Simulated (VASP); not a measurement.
These are LDA (Ceperley-Alder, Perdew-Zunger), VASP's LDA PAW potentials (set 64) (plane waves; VASP) values and carry that method's errors.

A VASP calculation is set up with these files.

### INCAR
```
# general
SYSTEM  = ZrRh
PREC    = Accurate
ENCUT   = 400
LREAL   = F
LASPH   = T

# electronic loop
EDIFF   = 1E-6
NELM    = 100   # most electronic steps
ALGO    = Normal   # blocked Davidson
LMAXMIX = 4   # l cut-off of mixed one-centre charges

# smearing
ISMEAR  = 1   # Methfessel-Paxton
SIGMA   = 0.1

# ions
IBRION  = 2   # conjugate gradients
NSW     = 60
ISIF    = 3
EDIFFG  = -0.01   # ionic stop

# output
LWAVE   = F
LCHARG  = F
```

KPOINTS:
```
Automatic
0
G
10 10 10
```

File POSCAR:
```
ZrRh
1
    3.2550000000     0.0000000000     0.0000000000
    0.0000000000     3.2550000000     0.0000000000
    0.0000000000     0.0000000000     3.2550000000
Rh Zr
1 1
Direct
  0.0000000000   0.0000000000   0.0000000000
  0.5000000000   0.5000000000   0.5000000000
```

POTCAR, in this order: Rh_pv Zr_sv (LDA.64 set). Program: vasp_std.

Output

OUTCAR:
```
 ion  position               nearest neighbor table
   1  0.000  0.000  0.000-   2 2.82   2 2.82   2 2.82   2 2.82   2 2.82   2 2.82   2 2.82   2 2.82
  LATTYP: Found a simple cubic cell.
 ALAT       =     3.2550000000
 Subroutine PRICEL returns:
 Original cell was already a primitive cell.
 Subroutine GETGRP returns: Found 48 space group operations
The static configuration has the point symmetry O_h .
The dynamic configuration has the point symmetry O_h .
 Subroutine INISYM returns: Found 48 space group operations
 Subroutine IBZKPT returns following result:
 Found     56 irreducible k-points:

 Following reciprocal coordinates:
            Coordinates               Weight
  0.000000  0.000000  0.000000      1.000000
  0.100000  0.000000  0.000000      6.000000
  0.200000  0.000000  0.000000      6.000000
  0.300000  0.000000  0.000000      6.000000
  0.400000  0.000000  0.000000      6.000000
  0.500000  0.000000  0.000000      3.000000
  0.100000  0.100000  0.000000     12.000000
  0.200000  0.100000  0.000000     24.000000
  0.300000  0.100000  0.000000     24.000000
  0.400000  0.100000  0.000000     24.000000
  0.500000  0.100000  0.000000     12.000000
  0.200000  0.200000  0.000000     12.000000
  0.300000  0.200000  0.000000     24.000000
  0.400000  0.200000  0.000000     24.000000
  0.500000  0.200000  0.000000     12.000000
  0.300000  0.300000  0.000000     12.000000
  0.400000  0.300000  0.000000     24.000000
  0.500000  0.300000  0.000000     12.000000
  0.400000  0.400000  0.000000     12.000000
  0.500000  0.400000  0.000000     12.000000
  0.500000  0.500000  0.000000      3.000000
  0.100000  0.100000  0.100000      8.000000
  0.200000  0.100000  0.100000     24.000000
  0.300000  0.100000  0.100000     24.000000
  0.400000  0.100000  0.100000     24.000000
...
```

**OSZICAR**
```
       N       E                     dE             d eps       ncg     rms          rms(c)
DAV:   1     0.226492307784E+03    0.22649E+03   -0.13994E+04  1960   0.135E+03
DAV:   2    -0.980406885206E+01   -0.23630E+03   -0.23361E+03  2140   0.430E+02
DAV:   3    -0.201345269368E+02   -0.10330E+02   -0.10182E+02  3226   0.786E+01
DAV:   4    -0.204534030044E+02   -0.31888E+00   -0.31856E+00  2293   0.996E+00
DAV:   5    -0.204579467883E+02   -0.45438E-02   -0.45432E-02  2711   0.113E+00    0.153E+01
DAV:   6    -0.196346900899E+02    0.82326E+00   -0.16463E+00  2334   0.103E+01    0.637E+00
DAV:   7    -0.195372582477E+02    0.97432E-01   -0.12730E+00  2038   0.902E+00    0.186E+00
DAV:   8    -0.194873165086E+02    0.49942E-01   -0.45958E-01  2487   0.398E+00    0.806E-01
DAV:   9    -0.194866437056E+02    0.67280E-03   -0.28911E-02  2170   0.152E+00    0.156E-01
DAV:  10    -0.194864249405E+02    0.21877E-03   -0.13771E-03  2090   0.317E-01    0.211E-02
DAV:  11    -0.194864264524E+02   -0.15119E-05   -0.50989E-05  2581   0.513E-02    0.158E-02
DAV:  12    -0.194864260909E+02    0.36151E-06   -0.64875E-06  2234   0.239E-02
   1 F= -.19486426E+02 E0= -.19487345E+02  d E =-.194864E+02
       N       E                     dE             d eps       ncg     rms          rms(c)
DAV:   1    -0.228327806825E+02   -0.33464E+01   -0.64841E+01  1904   0.889E+01    0.203E+01
DAV:   2    -0.227836124101E+02    0.49168E-01   -0.78502E+01  1971   0.573E+01    0.118E+01
DAV:   3    -0.195152093756E+02    0.32684E+01   -0.15832E+01  2069   0.290E+01    0.355E+00
DAV:   4    -0.194225708051E+02    0.92639E-01   -0.12080E+00  2522   0.694E+00    0.224E+00
DAV:   5    -0.194363905930E+02   -0.13820E-01   -0.23431E-01  2302   0.333E+00    0.164E+00
DAV:   6    -0.194389427249E+02   -0.25521E-02   -0.61914E-02  2805   0.138E+00    0.471E-01
DAV:   7    -0.194412127616E+02   -0.22700E-02   -0.61425E-03  2822   0.489E-01    0.786E-02
DAV:   8    -0.194412286178E+02   -0.15856E-04   -0.14334E-04  2089   0.110E-01    0.118E-02
DAV:   9    -0.194412292943E+02   -0.67648E-06   -0.10719E-05  2658   0.207E-02    0.219E-03
DAV:  10    -0.194412293250E+02   -0.30745E-07   -0.32563E-07  1014   0.561E-03
   2 F= -.19441229E+02 E0= -.19441390E+02  d E =0.451968E-01
       N       E                     dE             d eps       ncg     rms          rms(c)
DAV:   1    -0.209545094639E+02   -0.15133E+01   -0.29434E+01  1904   0.625E+01    0.102E+01
DAV:   2    -0.208330844899E+02    0.12142E+00   -0.28518E+01  2274   0.351E+01    0.950E+00
DAV:   3    -0.195480116573E+02    0.12851E+01   -0.12551E+01  2273   0.193E+01    0.248E+00
DAV:   4    -0.194895050145E+02    0.58507E-01   -0.52779E-01  2388   0.593E+00    0.117E+00
DAV:   5    -0.194954985491E+02   -0.59935E-02   -0.15304E-02  2568   0.844E-01    0.662E-01
DAV:   6    -0.194999168581E+02   -0.44183E-02   -0.11068E-02  2680   0.506E-01    0.118E-01
DAV:   7    -0.195000435342E+02   -0.12668E-03   -0.37237E-04  2109   0.180E-01    0.394E-02
DAV:   8    -0.195000525803E+02   -0.90461E-05   -0.53215E-05  2573   0.531E-02    0.874E-03
DAV:   9    -0.195000520427E+02    0.53765E-06   -0.31241E-06  1809   0.133E-02
   3 F= -.19500052E+02 E0= -.19500887E+02  d E =-.136260E-01
```

### OUTCAR
```
------------------------ aborting loop because EDIFF is reached ----------------------------------------
  FORCE on cell =-STRESS in cart. coord.  units (eV):
  Direction    XX          YY          ZZ          XY          YZ          ZX
  --------------------------------------------------------------------------------------
  Total       -0.0144438     -0.0144438     -0.0144438     -0.0000000      0.0000000      0.0000000
  in kB       -0.6881216     -0.6881216     -0.6881216     -0.0000000      0.0000000      0.0000000
  external PRESSURE =      -0.6881216 kB  Pullay stress =       0.0000000 kB
  volume of cell :       33.63
      direct lattice vectors                 reciprocal lattice vectors
     3.227818214  0.000000000  0.000000000     0.309806790  0.000000000 -0.000000000
    -0.000000000  3.227818214 -0.000000000    -0.000000000  0.309806790 -0.000000000
     0.000000000  0.000000000  3.227818214    -0.000000000  0.000000000  0.309806790
  FREE ENERGIE OF THE ION-ELECTRON SYSTEM (eV)
  ---------------------------------------------------
  free  energy   TOTEN  =       -19.5000520427 eV

  energy  without entropy=      -19.5025578366  energy(sigma->0) =      -19.50088731

 reached required accuracy - stopping structural energy minimisation
```
(Selected blocks of OUTCAR.)

### CONTCAR
```
ZrRh
   1.00000000000000
     3.2278182137880607    0.0000000000000000    0.0000000000000000
    -0.0000000000000000    3.2278182137880607   -0.0000000000000000
     0.0000000000000000    0.0000000000000000    3.2278182137880607
  Rh              Zr
     1     1
Direct
     0.0000000000000000    0.0000000000000000    0.0000000000000000
     0.5000000000000000    0.5000000000000000    0.5000000000000000
```

Energy and stress use the plane-wave basis of the starting cell.

The structure comes from a measured ZrRh entry (Pm-3m) of the Crystallography Open Database, whose conditions weren't checked. This run relaxes it. Symmetry was kept, so distortions that lower it aren't found. The electron count is odd and the run is not spin-polarised, which forces a metal.
